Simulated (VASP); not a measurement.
Level of theory: PW91 GGA, VASP's PBE PAW potentials (set 64) (plane waves; VASP).

Input for VASP

### POSCAR
```
Mg3Sb2
1
    2.3006104280    -3.9847743127     0.0000000000
    2.3006104280     3.9847743127    -0.0000000000
    0.0000000000    -0.0000000000     7.2653119295
Mg Sb
3 2
Direct
  0.0000000000   1.0000000000   1.0000000000
  0.3333330000   0.6666670000   0.6334185889
  0.6666670000   0.3333330000   0.3665814111
  0.3333330000   0.6666670000   0.2265564142
  0.6666670000   0.3333330000   0.7734435858
```

KPOINTS:
```
Regular mesh
0
Gamma
  6 6 4
```

INCAR:
```
# general
SYSTEM   =  Mg3Sb2
PREC     =  Accurate
ENCUT    =  520
LREAL    =  F
LASPH    =  T

# electronic loop
EDIFF    =  1E-7
NELM     =  100
ALGO     =  Normal
LMAXMIX  =  4

# smearing
ISMEAR   =  -5

# functional
GGA      =  91

# ions
ISIF     =  2

# output
LWAVE    =  F
LCHARG   =  T
LORBIT   =  11
NEDOS    =  601

# other
LEFG     =  T
```

POTCAR, in this order: Mg Sb (PBE.64 set). Program: vasp_std.

Output

**OSZICAR**
```
       N       E                     dE             d eps       ncg     rms          rms(c)
DAV:   1     0.495562025000E+02    0.49556E+02   -0.52872E+03   576   0.101E+03
DAV:   2    -0.112462918943E+02   -0.60802E+02   -0.56162E+02   736   0.143E+02
DAV:   3    -0.152662784227E+02   -0.40200E+01   -0.39609E+01   748   0.385E+01
DAV:   4    -0.153298619005E+02   -0.63583E-01   -0.63509E-01   696   0.540E+00
DAV:   5    -0.153308789490E+02   -0.10170E-02   -0.10169E-02   720   0.826E-01    0.448E+00
DAV:   6    -0.148306392710E+02    0.50024E+00   -0.71794E-01   620   0.391E+00    0.274E+00
DAV:   7    -0.147323093569E+02    0.98330E-01   -0.47722E-01   688   0.331E+00    0.103E+00
DAV:   8    -0.147314702496E+02    0.83911E-03   -0.21873E-02   644   0.936E-01    0.515E-02
DAV:   9    -0.147314571330E+02    0.13117E-04   -0.57275E-04   680   0.181E-01    0.273E-02
DAV:  10    -0.147314999245E+02   -0.42791E-04   -0.82873E-05   660   0.594E-02    0.865E-03
DAV:  11    -0.147315067926E+02   -0.68682E-05   -0.13348E-05   660   0.232E-02    0.590E-03
DAV:  12    -0.147315073997E+02   -0.60705E-06   -0.31626E-06   696   0.100E-02    0.323E-03
DAV:  13    -0.147315075197E+02   -0.11998E-06   -0.29456E-07   652   0.344E-03    0.443E-04
DAV:  14    -0.147315074651E+02    0.54556E-07   -0.82757E-08   464   0.165E-03
   1 F= -.14731507E+02 E0= -.14731507E+02  d E =0.000000E+00
```

OUTCAR:
```
------------------------ aborting loop because EDIFF is reached ----------------------------------------
  FORCE on cell =-STRESS in cart. coord.  units (eV):
  Direction    XX          YY          ZZ          XY          YZ          ZX
  --------------------------------------------------------------------------------------
  Total        0.0037226      0.0037226      0.0469894     -0.0000000     -0.0000000      0.0000000
  in kB        0.0447734      0.0447734      0.5651705     -0.0000000     -0.0000000      0.0000000
  external PRESSURE =       0.2182391 kB  Pullay stress =       0.0000000 kB
  volume of cell :      133.21
      direct lattice vectors                 reciprocal lattice vectors
     2.300610428 -3.984774313  0.000000000     0.217333623 -0.125477621  0.000000000
     2.300610428  3.984774313  0.000000000     0.217333623  0.125477621  0.000000000
     0.000000000  0.000000000  7.265311930     0.000000000  0.000000000  0.137640339
 POSITION                                       TOTAL-FORCE (eV/Angst)
 -----------------------------------------------------------------------------------
      0.00000      0.00000      0.00000        -0.000000      0.000000      0.000000
      2.30061      1.32826      4.60198        -0.000000      0.000000     -0.021430
      2.30061     -1.32826      2.66333         0.000000      0.000000      0.021430
      2.30061      1.32826      1.64600        -0.000000      0.000000     -0.020967
      2.30061     -1.32826      5.61931         0.000000     -0.000000      0.020967
 -----------------------------------------------------------------------------------
    total drift:                                0.000000      0.000000     -0.000000
  FREE ENERGIE OF THE ION-ELECTRON SYSTEM (eV)
  ---------------------------------------------------
  free  energy   TOTEN  =       -14.7315074651 eV

  energy  without entropy=      -14.7315074651  energy(sigma->0) =      -14.73150747

 total charge

# of ion       s       p       d       tot
------------------------------------------
    1        0.150   0.096   0.018   0.264
    2        0.182   0.130   0.022   0.335
    3        0.182   0.130   0.022   0.335
    4        1.122   1.413   0.011   2.547
    5        1.122   1.413   0.011   2.547
--------------------------------------------------
tot          2.759   3.182   0.086   6.027

 Electric field gradients after diagonalization (V/A^2)
 (convention: |V_zz| > |V_xx| > |V_yy|)
----------------------------------------------------------------------
 ion       V_xx      V_yy      V_zz     asymmetry (V_yy - V_xx)/ V_zz
----------------------------------------------------------------------
   1      -0.694    -0.694     1.387       0.000
   2      -0.679    -0.679     1.358       0.000
   3      -0.679    -0.679     1.358       0.000
   4     -18.231   -18.230    36.461       0.000
   5     -18.231   -18.230    36.461       0.000
```
(Selected blocks of OUTCAR.)

File OUTCAR:
```
 val. band max:        4.3216039013   @ k =   0.0000   0.0000   0.0000

 cond. band min:       4.5926937023   @ k =   0.3333   0.3333   0.0000


 Fermi energy:         4.3294781733

 k-point     1 :       0.0000    0.0000    0.0000
  band No.  band energies     occupation
      1      -5.9034      2.00000
      2      -4.6889      2.00000
      3      -0.5256      2.00000
      4       3.2169      2.00000
      5       3.2169      2.00000
      6       3.9073      2.00000
      7       3.9073      2.00000
      8       4.3216      2.00000
      9       5.3498      0.00000
     10       5.5008      0.00000
     11       7.3406      0.00000
     12       7.3406      0.00000

 k-point     2 :       0.1667    0.0000    0.0000
  band No.  band energies     occupation
      1      -5.7192      2.00000
      2      -4.5859      2.00000
      3      -0.2910      2.00000
      4       1.8500      2.00000
      5       2.6278      2.00000
      6       2.7796      2.00000
      7       3.8591      2.00000
      8       4.0467      2.00000
      9       5.9370      0.00000
     10       6.4611      0.00000
     11       7.2100      0.00000
     12       7.6641      0.00000

 k-point     3 :       0.3333    0.0000    0.0000
  band No.  band energies     occupation
      1      -5.2369      2.00000
      2      -4.4083      2.00000
      3       0.2136      2.00000
      4       0.4792      2.00000
      5       1.2108      2.00000
      6       2.2416      2.00000
      7       3.0828      2.00000
      8       3.5703      2.00000
      9       5.0095      0.00000
     10       6.4140      0.00000
     11       6.7653      0.00000
     12       7.3280      0.00000

 k-point     4 :       0.5000    0.0000    0.0000
  band No.  band energies     occupation
      1      -4.8368      2.00000
      2      -4.4254      2.00000
      3      -0.2974      2.00000
      4       0.5944      2.00000
      5       1.1269      2.00000
      6       2.0382      2.00000
...
```

Unless said otherwise, spin-orbit coupling is left out, though it shifts the bands of the heavy elements here.

The compound is Mg3Sb2 in the a-la2o3 structure. It was relaxed first.
